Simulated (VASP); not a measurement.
Output of a VASP run:

OSZICAR:
```
       N       E                     dE             d eps       ncg     rms          rms(c)
DAV:   1     0.162748135108E+03    0.16275E+03   -0.99862E+03  2504   0.158E+03
DAV:   2    -0.144576770610E+02   -0.17721E+03   -0.17004E+03  2764   0.517E+02
DAV:   3    -0.246785016200E+02   -0.10221E+02   -0.97524E+01  3648   0.100E+02
DAV:   4    -0.253150577680E+02   -0.63656E+00   -0.63421E+00  3832   0.253E+01
DAV:   5    -0.253440430452E+02   -0.28985E-01   -0.27480E-01  3812   0.422E+00    0.121E+01
DAV:   6    -0.219112953489E+02    0.34327E+01   -0.19574E+01  3912   0.377E+01    0.390E+00
DAV:   7    -0.217170415650E+02    0.19425E+00   -0.98687E-01  3696   0.101E+01    0.211E+00
DAV:   8    -0.217001006490E+02    0.16941E-01   -0.14638E-01  3204   0.402E+00    0.529E-01
DAV:   9    -0.216981415494E+02    0.19591E-02   -0.20255E-02  3448   0.123E+00    0.298E-01
DAV:  10    -0.216982554809E+02   -0.11393E-03   -0.13406E-03  3972   0.446E-01    0.103E-01
DAV:  11    -0.216981853093E+02    0.70172E-04   -0.45193E-04  3216   0.158E-01    0.262E-02
DAV:  12    -0.216981877870E+02   -0.24776E-05   -0.37136E-05  3948   0.863E-02    0.780E-03
DAV:  13    -0.216981873085E+02    0.47845E-06   -0.12301E-06  3312   0.105E-02    0.629E-03
DAV:  14    -0.216981874519E+02   -0.14336E-06   -0.50172E-07  3364   0.117E-02    0.772E-03
DAV:  15    -0.216981874099E+02    0.42013E-07   -0.62071E-08  1812   0.252E-03
   1 F= -.21698187E+02 E0= -.21697958E+02  d E =-.689690E-03
```

### OUTCAR
```
------------------------ aborting loop because EDIFF is reached ----------------------------------------
  FORCE on cell =-STRESS in cart. coord.  units (eV):
  Direction    XX          YY          ZZ          XY          YZ          ZX
  --------------------------------------------------------------------------------------
  Total       -3.5499899     -3.5499899     -3.5499899      0.0000000      0.0000000      0.0000000
  in kB     -236.5620704   -236.5620704   -236.5620704      0.0000000      0.0000000      0.0000000
  external PRESSURE =    -236.5620704 kB  Pullay stress =       0.0000000 kB
  volume of cell :       24.04
      direct lattice vectors                 reciprocal lattice vectors
     0.000000000  2.290801888  2.290801888    -0.218264182  0.218264182  0.218264182
     2.290801888  0.000000000  2.290801888     0.218264182 -0.218264182  0.218264182
     2.290801888  2.290801888  0.000000000     0.218264182  0.218264182 -0.218264182
  FREE ENERGIE OF THE ION-ELECTRON SYSTEM (eV)
  ---------------------------------------------------
  free  energy   TOTEN  =       -21.6981874099 eV

  energy  without entropy=      -21.6974977196  energy(sigma->0) =      -21.69795751
```
(Selected blocks of OUTCAR.)

File POSCAR:
```
NbC
1
    0.0000000000     2.2908018883     2.2908018883
    2.2908018883     0.0000000000     2.2908018883
    2.2908018883     2.2908018883     0.0000000000
Nb C
1 1
Direct
  0.0000000000   0.0000000000   0.0000000000
  0.5000000000   0.5000000000   0.5000000000
```

Reconstruct the remaining input files.

Several could match; the one computed here: the input of the run itself, PBEsol GGA, plane waves, VASP's PBE PAW potentials (set 64).

### INCAR
```
NELM=100
ENCUT=600   ! plane-wave cut-off (eV)
GGA=PS
LCHARG=F
SIGMA=0.1   ! width (eV)
ISIF=2
PREC=Accurate
EDIFF=1E-7   ! SCF stop (eV)
ALGO=Normal   ! blocked Davidson
ISMEAR=1   ! Methfessel-Paxton
LREAL=F   ! projection in real space or not
LMAXMIX=4   ! l cut-off of mixed one-centre charges
LWAVE=F
SYSTEM=NbC
LASPH=T   ! aspherical one-centre terms
```

KPOINTS:
```
Automatic mesh
0
Gamma
14 14 14
0 0 0
```

POTCAR, in this order: Nb_sv C (PBE.64 set). Program: vasp_std.

The compound is NbC in the rock salt structure. This cell was strained or had an atom moved on purpose. The electron count is odd and the run is not spin-polarised, which forces a metal.
